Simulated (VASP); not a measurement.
A convergence study with VASP on AgCl (rock salt): one setting is varied, all else stays as given below, so the limit is that of these other settings.

```xyz
2
Lattice="0.0000 2.7750 2.7750 2.7750 0.0000 2.7750 2.7750 2.7750 0.0000" Properties=species:S:1:pos:R:3 pbc="T T T"
Ag     0.0000     0.0000     0.0000
Cl     2.7750     2.7750     2.7750
```

The numbers are results of PBE GGA, VASP's PBE PAW potentials (set 64) (plane waves; VASP), not measurements. The tightest run used: 550 eV cut-off, 17×17×17 Γ-centred mesh, Gaussian smearing of 0.050 eV, potentials Ag Cl.

Problem. The settings run are 1×1×1 mesh; 2×2×2 mesh; 3×3×3 mesh; 5×5×5 mesh; 6×6×6 mesh; 7×7×7 mesh; 8×8×8 mesh; 10×10×10 mesh; 11×11×11 mesh; 12×12×12 mesh; 13×13×13 mesh; 14×14×14 mesh; 16×16×16 mesh; 17×17×17 mesh. From which on does the energy per atom stay within 0.005 eV/atom of the tightest run?

Solution. From 5×5×5 mesh on: it is off by 0.0011 there and by no more than 0.005 in any finer run, while 3×3×3 mesh is off by 0.0291.
| setting | E (eV/atom) | pressure (GPa) | irreducible k-points | difference judged (eV/atom) |
|---|---|---|---|---|
| 1×1×1 mesh | -1.3660 | -0.33 | 1 | 1.3315 |
| 2×2×2 mesh | -2.3407 | 7.12 | 3 | 0.3569 |
| 3×3×3 mesh | -2.6685 | 1.86 | 4 | 0.0291 |
| 5×5×5 mesh | -2.6965 | 1.41 | 10 | 0.0011 |
| 6×6×6 mesh | -2.6973 | 1.39 | 16 | 0.0003 |
| 7×7×7 mesh | -2.6975 | 1.38 | 20 | 0.0001 |
| 8×8×8 mesh | -2.6975 | 1.38 | 29 | 0.0000 |
| 10×10×10 mesh | -2.6975 | 1.38 | 47 | 0.0000 |
| 11×11×11 mesh | -2.6975 | 1.38 | 56 | 0.0000 |
| 12×12×12 mesh | -2.6975 | 1.38 | 72 | 0.0000 |
| 13×13×13 mesh | -2.6975 | 1.38 | 84 | 0.0000 |
| 14×14×14 mesh | -2.6975 | 1.38 | 104 | 0.0000 |
| 16×16×16 mesh | -2.6975 | 1.38 | 145 | 0.0000 |
| 17×17×17 mesh | -2.6975 | 1.38 | 165 | 0.0000 |

Left out are rungs that failed or repeat a setting and relaxations that didn't move; long series are thinned to 24 rows.

The compound is AgCl in the rock salt structure. The cell was not relaxed at this level.
